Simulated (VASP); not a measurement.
OSZICAR of a VASP run on K$_{2}$S (antifluorite):

File OSZICAR:
```
       N       E                     dE             d eps       ncg     rms          rms(c)
DAV:   1     0.118434533937E+03    0.11843E+03   -0.10315E+04   512   0.110E+03
DAV:   2    -0.195978282413E+02   -0.13803E+03   -0.13613E+03   608   0.313E+02
DAV:   3    -0.306578409944E+02   -0.11060E+02   -0.11035E+02   984   0.691E+01
DAV:   4    -0.309288788645E+02   -0.27104E+00   -0.27095E+00   728   0.105E+01
DAV:   5    -0.309404837974E+02   -0.11605E-01   -0.11605E-01   864   0.141E+00    0.538E+00
DAV:   6    -0.252581278582E+02    0.56824E+01   -0.48286E+00   784   0.189E+01    0.405E+00
DAV:   7    -0.232476124051E+02    0.20105E+01   -0.12149E+00   632   0.821E+00    0.293E+00
DAV:   8    -0.237388554692E+02   -0.49124E+00   -0.69292E-01   552   0.639E+00    0.234E+00
DAV:   9    -0.235821124799E+02    0.15674E+00   -0.51287E-01   528   0.575E+00    0.845E-01
DAV:  10    -0.237874540018E+02   -0.20534E+00   -0.22421E-01   520   0.425E+00    0.868E-01
DAV:  11    -0.237797115507E+02    0.77425E-02   -0.11107E-01   528   0.232E+00    0.474E-01
DAV:  12    -0.237340548382E+02    0.45657E-01   -0.53192E-02   512   0.264E+00    0.317E-01
DAV:  13    -0.238014389558E+02   -0.67384E-01   -0.49422E-02   512   0.227E+00    0.196E-01
DAV:  14    -0.237974592273E+02    0.39797E-02   -0.45811E-02   512   0.156E+00    0.152E-01
DAV:  15    -0.238083862500E+02   -0.10927E-01   -0.10123E-02   544   0.676E-01    0.669E-02
DAV:  16    -0.238081398435E+02    0.24641E-03   -0.12284E-04   784   0.804E-02    0.865E-02
DAV:  17    -0.238091468106E+02   -0.10070E-02   -0.43908E-04   552   0.190E-01    0.333E-02
DAV:  18    -0.238085242757E+02    0.62253E-03   -0.30830E-04   536   0.189E-01    0.173E-01
DAV:  19    -0.238103799945E+02   -0.18557E-02   -0.80435E-04   528   0.281E-01    0.285E-01
DAV:  20    -0.238101909236E+02    0.18907E-03   -0.33603E-05   576   0.539E-02    0.262E-01
DAV:  21    -0.238101507484E+02    0.40175E-04   -0.31532E-04   576   0.744E-02    0.960E-02
DAV:  22    -0.238105031762E+02   -0.35243E-03   -0.30169E-04   528   0.113E-01    0.662E-02
DAV:  23    -0.238103970316E+02    0.10614E-03   -0.39919E-04   528   0.145E-01    0.150E-01
DAV:  24    -0.238104888164E+02   -0.91785E-04   -0.65164E-05   728   0.622E-02    0.134E-01
DAV:  25    -0.238106922518E+02   -0.20344E-03   -0.74328E-04   528   0.154E-01    0.190E-02
DAV:  26    -0.238107980598E+02   -0.10581E-03   -0.11717E-04   528   0.986E-02    0.239E-02
DAV:  27    -0.238108049716E+02   -0.69118E-05   -0.48147E-06   808   0.168E-02    0.200E-02
DAV:  28    -0.238108049390E+02    0.32549E-07   -0.61023E-07   584   0.499E-03
   1 F= -.23810805E+02 E0= -.23810805E+02  d E =0.000000E+00
       N       E                     dE             ncg
       N       E                     dE             ncg
       N       E                     dE             ncg
       N       E                     dE             ncg
```

Q: Which electronic solver shows in the log?

A: It is blocked Davidson (ALGO = Normal, or the opening steps of other solvers). The INCAR had ALGO = Normal.

Q: Can the final energy be trusted as converged?

A: The calculation finished and met its thresholds. It stopped with EDIFF = 1E-7, NELM = 100 (r2SCAN meta-GGA, plane waves, VASP's PBE PAW potentials (set 64)).

The compound is K2S in the antifluorite structure. It was relaxed first.
